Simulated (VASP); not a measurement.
# LaBi (Pm-3m) in VASP: further runs

Aim: see how the results for LaBi move with the level of theory and the settings. Levels: PBE, r2SCAN. Tasks: single point.

All numbers are computed with VASP 6.6.1; they aren't measurements. Logs are shortened: lines on timing, memory, paths and dates and some standing lists are left out, and cuts for length are marked.

## 1. The cell of the first run

The structure is cubic, space group Pm-3m (No. 221). Conventional cell: a = 4.049 Å, b = 4.049 Å, c = 4.049 Å, α = 90.00°, β = 90.00°, γ = 90.00°. Within 4.6 Å of La (site symmetry m-3m) lie 8 Bi at 3.51 Å and 6 La at 4.05 Å. Bi (site symmetry m-3m) has 8 La at 3.51 Å and 6 Bi at 4.05 Å within 4.6 Å.

## 2. Single point, PBE

Contents of INCAR:

```
PREC = Accurate
ENCUT = 500
EDIFF = 1E-6
ISMEAR = -1
SIGMA = 0.02
LREAL = F
LASPH = T
NELM = 200
ALGO = Normal
ISIF = 2
LWAVE = F
LCHARG = F
GGA = PE
NBANDS = 20
GGA_COMPAT = F
LMAXMIX = 6
```

Contents of KPOINTS:

```
Automatic mesh
0
Gamma
  6 6 6
```

Contents of POSCAR:

```
LaBi
1.0
    4.0486208702      0.0000000000      0.0000000000
    0.0000000000      4.0486208702      0.0000000000
    0.0000000000      0.0000000000      4.0486208702
La Bi
1 1
Direct
    0.0000000000      0.0000000000      0.0000000000
    0.5000000000      0.5000000000      0.5000000000
```

Potentials or basis: VASP PAW PBE potentials, release 64 (La, Bi_d).

The run is started by

```bash
$ cat potpaw_PBE.64/La/POTCAR potpaw_PBE.64/Bi_d/POTCAR > POTCAR
$ mpirun -np 1 vasp_std > vasp.out
```

OUTCAR:

```text
PREC = Accurate
   ENCUT = 500
   EDIFF = 1E-6
   ISMEAR = -1
   LREAL = F
   LASPH = T
   NELM = 200
   ISIF = 2
   GGA = PE

 ion  position               nearest neighbor table
   1  0.000  0.000  0.000-   2 3.51   2 3.51   2 3.51   2 3.51   2 3.51   2 3.51   2 3.51   2 3.51

   2  0.500  0.500  0.500-   1 3.51   1 3.51   1 3.51   1 3.51   1 3.51   1 3.51   1 3.51   1 3.51

  LATTYP: Found a simple cubic cell.
 ALAT       =     4.0486208702

  Lattice vectors:

 A1 = (   4.0486208702,   0.0000000000,   0.0000000000)
 A2 = (   0.0000000000,   4.0486208702,   0.0000000000)
 A3 = (   0.0000000000,   0.0000000000,   4.0486208702)

Analysis of symmetry for initial positions (statically):
=====================================================================
 Subroutine PRICEL returns:
 Original cell was already a primitive cell.

 Routine SETGRP: Setting up the symmetry group for a
 simple cubic supercell.

 Subroutine GETGRP returns: Found 48 space group operations
 (whereof 48 operations were pure point group operations)
 out of a pool of 48 trial point group operations.

The static configuration has the point symmetry O_h .

Analysis of symmetry for dynamics (positions and initial velocities):
=====================================================================
 Subroutine PRICEL returns:
 Original cell was already a primitive cell.

 Routine SETGRP: Setting up the symmetry group for a
 simple cubic supercell.

 Subroutine GETGRP returns: Found 48 space group operations
 (whereof 48 operations were pure point group operations)
 out of a pool of 48 trial point group operations.

The dynamic configuration has the point symmetry O_h .

 Subroutine INISYM returns: Found 48 space group operations
 (whereof 48 operations are pure point group operations),
 and found     1 'primitive' translations

----------------------------------------------------------------------------------------

                                     Primitive cell

  volume of cell :      66.3623

  direct lattice vectors                    reciprocal lattice vectors
     4.048620870  0.000000000  0.000000000     0.246997689  0.000000000  0.000000000
     0.000000000  4.048620870  0.000000000     0.000000000  0.246997689  0.000000000
     0.000000000  0.000000000  4.048620870     0.000000000  0.000000000  0.246997689

  length of vectors
     4.048620870  4.048620870  4.048620870     0.246997689  0.246997689  0.246997689

  position of ions in fractional coordinates (direct lattice)
     0.000000000  0.000000000  0.000000000
     0.500000000  0.500000000  0.500000000

  ion indices of the primitive-cell ions
   primitive index   ion index
                 1           1
                 2           2

----------------------------------------------------------------------------------------

 KPOINTS: Automatic mesh

Automatic generation of k-mesh.
 Grid dimensions read from file:
 generate k-points for:    6    6    6

 Generating k-lattice:

  Cartesian coordinates                     Fractional coordinates (reciprocal lattice)
     0.041166282  0.000000000  0.000000000     0.166666667  0.000000000  0.000000000
     0.000000000  0.041166282  0.000000000     0.000000000  0.166666667  0.000000000
     0.000000000  0.000000000  0.041166282     0.000000000  0.000000000  0.166666667

  Length of vectors
     0.041166282  0.041166282  0.041166282

  Shift w.r.t. Gamma in fractional coordinates (k-lattice)
     0.000000000  0.000000000  0.000000000

 Subroutine IBZKPT returns following result:
 ===========================================

 Found     20 irreducible k-points:

 Following reciprocal coordinates:
            Coordinates               Weight
  0.000000  0.000000  0.000000      1.000000
  0.166667  0.000000  0.000000      6.000000
  0.333333  0.000000  0.000000      6.000000
  0.500000  0.000000  0.000000      3.000000
  0.166667  0.166667  0.000000     12.000000
  0.333333  0.166667  0.000000     24.000000
[... 12 lines left out ...]
  0.500000  0.500000  0.333333      6.000000
  0.500000  0.500000  0.500000      1.000000
   k-points           NKPTS =     20   k-points in BZ     NKDIM =     20   number of bands    NBANDS=     20
   number of dos      NEDOS =    301   number of ions     NIONS =      2
   total plane-waves  NPLWV =  27000
   dimension x,y,z NGX =    30 NGY =   30 NGZ =   30
   dimension x,y,z NGXF=    60 NGYF=   60 NGZF=   60
   ions per type =               1   1
   NGX,Y,Z   is equivalent  to a cutoff of  12.32, 12.32, 12.32 a.u.
   NGXF,Y,Z  is equivalent  to a cutoff of  24.64, 24.64, 24.64 a.u.
 SYSTEM =  unknown system
   PREC   = accura    normal or accurate (medium, high low for compatibility)
   ISTART =      0    job   : 0-new  1-cont  2-samecut
   ICHARG =      2    charge: 1-file 2-atom 10-const
   ISPIN  =      1    spin polarized calculation?
   LNONCOLLINEAR =      F non collinear calculations
   LSORBIT =      F    spin-orbit coupling
   LASPH  =      T    aspherical Exc in radial PAW
   ENCUT  =  500.0 eV  36.75 Ry    6.06 a.u.   7.38  7.38  7.38*2*pi/ulx,y,z
   NELM   =    200;   NELMIN=  2; NELMDL= -5     # of ELM steps
   EDIFF  = 0.1E-05   stopping-criterion for ELM
   LREAL  =      F    real-space projection
   EDIFFG = 0.1E-04   stopping-criterion for IOM
   NSW    =      0    number of steps for IOM
   IBRION =     -1    ionic relax: 0-MD 1-quasi-New 2-CG
   NFREE  =      0    steps in history (QN), initial steepest desc. (CG)
   ISIF   =      2    stress and relaxation
   ISYM   =      2    0-nonsym 1-usesym 2-fastsym
   POTIM  = 0.5000    time-step for ionic-motion
   TEBEG  =    0.0;   TEEND  =   0.0 temperature during run
   PSTRESS=    0.0 pullay stress
   NELECT =      26.0000    total number of electrons
   NUPDOWN=      -1.0000    fix difference up-down
   EMIN   =  10.00;   EMAX   =-10.00  energy-range for DOS
   EFERMI =   0.00;   METHOD = LEGACY
   ISMEAR =    -1;   SIGMA  =   0.02  broadening in eV -4-tet -1-fermi 0-gaus
   EFERMI_NEDOS =   21; number of points for ismear=-14 and -15
   IALGO  =     38    algorithm
   IMIX   =      4    mixing-type and parameters
     AMIX     =   0.40;   BMIX     =  1.00
     AMIX_MAG =   1.60;   BMIX_MAG =  1.00
  volume/ion in A,a.u.               =      33.18       223.92
  Fermi-wavevector in a.u.,A,eV,Ry     =   1.197914  2.263729 19.524320  1.434997
  Thomas-Fermi vector in A             =   2.333816
   LORBIT       =      0    0 simple, 1 ext, 2 COOP (PROOUT), +10 PAW based schemes
   GGA     = PE    functional components
   LHFCALC =     F    Hartree Fock is set to
   AEXX    =    0.0000 exact exchange contribution
   IVDW    =     0    specifies the selected vdW correction
   LEPSILON=     F    determine dielectric tensor
   LRPA    =     F    only Hartree local field effects (RPA)
 non-spin polarized calculation
  energy-cutoff  :      500.00
  volume of cell :       66.36
 maximum number of plane-waves:      1743
 NGX is ok and might be reduce to    30
   NGX = 15   NGY = 15   NGZ = 15

 number of electron      26.0000002 magnetization

 Free energy of the ion-electron system (eV)
  ---------------------------------------------------
  ext. energy  EPLUGINS =         0.00000000
  ---------------------------------------------------
  free energy    TOTEN  =       -10.43941748 eV

  energy without entropy =      -10.43492620  energy(sigma->0) =      -10.43717184

 E-fermi :   8.1371     XC(G=0):  -9.9599

 val. band max:        8.1251563986   @ k =   0.1667   0.0000   0.0000
 cond. band min:       8.1378260587   @ k =   0.1667   0.1667   0.0000
 fundamental gap:      0.0126696601
 Fermi energy:         8.1371035767

 k-point     1 :       0.0000    0.0000    0.0000
  band No.  band energies     occupation
      1     -25.0423      2.00000
      2     -13.8168      2.00000
      3     -13.8168      2.00000
      4     -13.8072      2.00000
      5     -13.8072      2.00000
      6     -13.8072      2.00000
[... 12 lines left out ...]
     19       9.8713      0.00000
     20      10.5097      0.00000

 k-point     2 :       0.1667    0.0000    0.0000
  band No.  band energies     occupation
      1     -25.0353      2.00000
      2     -13.8164      2.00000
      3     -13.8114      2.00000
      4     -13.8114      2.00000
      5     -13.8082      2.00000
      6     -13.8069      2.00000
[... 12 lines left out ...]
     19       9.8597      0.00000
     20      10.1697      0.00000

 k-point     3 :       0.3333    0.0000    0.0000
  band No.  band energies     occupation
      1     -25.0213      2.00000
      2     -13.8199      2.00000
      3     -13.8199      2.00000
      4     -13.8155      2.00000
      5     -13.8063      2.00000
      6     -13.7912      2.00000
[... 12 lines left out ...]
     19       9.8377      0.00000
     20       9.9934      0.00000

 k-point     4 :       0.5000    0.0000    0.0000
  band No.  band energies     occupation
      1     -25.0142      2.00000
      2     -13.8241      2.00000
      3     -13.8241      2.00000
      4     -13.8150      2.00000
      5     -13.8060      2.00000
      6     -13.7826      2.00000
[... 12 lines left out ...]
     19       9.8288      0.00000
     20       9.9677      0.00000

 k-point     5 :       0.1667    0.1667    0.0000
  band No.  band energies     occupation
      1     -25.0284      2.00000
      2     -13.8149      2.00000
      3     -13.8119      2.00000
      4     -13.8117      2.00000
      5     -13.8097      2.00000
      6     -13.8035      2.00000
[... 12 lines left out ...]
     19       9.8461      0.00000
     20      10.0410      0.00000
[... 261 lines left out ...]
      6     -13.7749      2.00000
[... 12 lines left out ...]
     19       9.9153      0.00000
     20       9.9891      0.00000

 k-point    18 :       0.5000    0.3333    0.3333
  band No.  band energies     occupation
      1     -24.9757      2.00000
      2     -13.8375      2.00000
      3     -13.8307      2.00000
      4     -13.8285      2.00000
      5     -13.7747      2.00000
      6     -13.7658      2.00000
[... 12 lines left out ...]
     19       9.9388      0.00000
     20       9.9772      0.00000

 k-point    19 :       0.5000    0.5000    0.3333
  band No.  band energies     occupation
      1     -24.9691      2.00000
      2     -13.8376      2.00000
      3     -13.8360      2.00000
      4     -13.8360      2.00000
      5     -13.7700      2.00000
      6     -13.7610      2.00000
[... 12 lines left out ...]
     19       9.9356      0.00000
     20       9.9641      0.00000

 k-point    20 :       0.5000    0.5000    0.5000
  band No.  band energies     occupation
      1     -24.9625      2.00000
      2     -13.8421      2.00000
      3     -13.8421      2.00000
      4     -13.8421      2.00000
      5     -13.7608      2.00000
      6     -13.7608      2.00000
[... 12 lines left out ...]
     19       9.9267      0.00000
     20       9.9614      0.00000

------------------------ aborting loop because EDIFF is reached ----------------------------------------

  FORCE on cell =-STRESS in cart. coord.  units (eV):
  Direction    XX          YY          ZZ          XY          YZ          ZX
  --------------------------------------------------------------------------------------
  -------------------------------------------------------------------------------------
  Total        0.0015007      0.0015007      0.0015007      0.0000000      0.0000000      0.0000000
  in kB        0.0362309      0.0362309      0.0362309      0.0000000      0.0000000      0.0000000
  external PRESSURE =       0.0362309 kB  Pullay stress =       0.0000000 kB

 VOLUME and BASIS-vectors are now :
 -----------------------------------------------------------------------------
  energy-cutoff  :      500.00
  volume of cell :       66.36
      direct lattice vectors                 reciprocal lattice vectors
     4.048620870  0.000000000  0.000000000     0.246997689  0.000000000  0.000000000
     0.000000000  4.048620870  0.000000000     0.000000000  0.246997689  0.000000000
     0.000000000  0.000000000  4.048620870     0.000000000  0.000000000  0.246997689

 POSITION                                       TOTAL-FORCE (eV/Angst)
 -----------------------------------------------------------------------------------
      0.00000      0.00000      0.00000         0.000000      0.000000      0.000000
      2.02431      2.02431      2.02431         0.000000      0.000000      0.000000
 -----------------------------------------------------------------------------------
    total drift:                                0.000000      0.000000      0.000000

  FREE ENERGIE OF THE ION-ELECTRON SYSTEM (eV)
  ---------------------------------------------------
  free  energy   TOTEN  =       -10.4394174821 eV

  energy  without entropy=      -10.4349261997  energy(sigma->0) =      -10.43717184
```

Run time: 36 s. Hardware: 1 thread of AMD EPYC (Zen 3), shared host; peak memory 0.16 GiB.

Results:

```yaml
Free_energy: -10.4394 eV
Pressure: 0.0 GPa
Band_gap_on_the_k_mesh: zero (bands 13 and 14 overlap by 0.51 eV)
```

Levels at points of the mesh, in eV from the Fermi level:
| k point | band 11 | band 12 | band 13 | band 14 | band 15 | band 16 |
| --- | --- | --- | --- | --- | --- | --- |
| (0.00, 0.00, 0.00) | -0.64 | -0.64 | 0.24 | 0.24 | 0.24 | 1.57 |
| (0.50, 0.00, 0.00) | -4.12 | -0.72 | -0.72 | -0.10 | 1.29 | 1.49 |
| (0.50, 0.50, 0.00) | -2.13 | -2.13 | -0.30 | 0.62 | 1.51 | 1.51 |
| (0.50, 0.50, 0.50) | -3.47 | -3.47 | -3.47 | 1.57 | 1.57 | 1.57 |

Caveat: the structure was generated, so it needn't be the stable form of LaBi; spin-orbit coupling is left out, which moves the levels of the heavy elements.

(Part 1 of 2 ends here.)

The gap in the log of VASP goes by the Fermi energy; the results here count the filled bands.